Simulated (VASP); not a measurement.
Input:

```yaml
crystal:
  lattice:
    - [0.00000, 2.05131, 2.05131]
    - [2.05131, 0.00000, 2.05131]
    - [2.05131, 2.05131, 0.00000]
  atoms:
    - { symbol: V, position: [0.00000, 0.00000, 0.00000] }
    - { symbol: N, position: [0.50000, 0.50000, 0.50000] }
```

Computed with MS2 meta-GGA, VASP's PBE PAW potentials (set 64) (plane waves; VASP). Run with 520 eV cut-off, 17×17×17 Γ-centred mesh, tetrahedra with Blöchl corrections, potentials V_sv N.

Estimate the energy per atom (σ→0), band gap (over mesh and band path) with the smallest direct gap where there is one.

| Property | Result |
|---|---|
| band gap (over mesh and band path) | none (metal, semimetal or under 0.01 eV) |
| energy per atom (σ→0) | -12.916 eV/atom |

Total energies compare only between runs with the same potentials, cut-off and functional.

The compound is VN in the rock salt structure, which distorts at low temperature. It was relaxed first. The run is not spin-polarised, so no magnetic state was tried. VASP warned that the highest band is occupied, so more bands are needed.
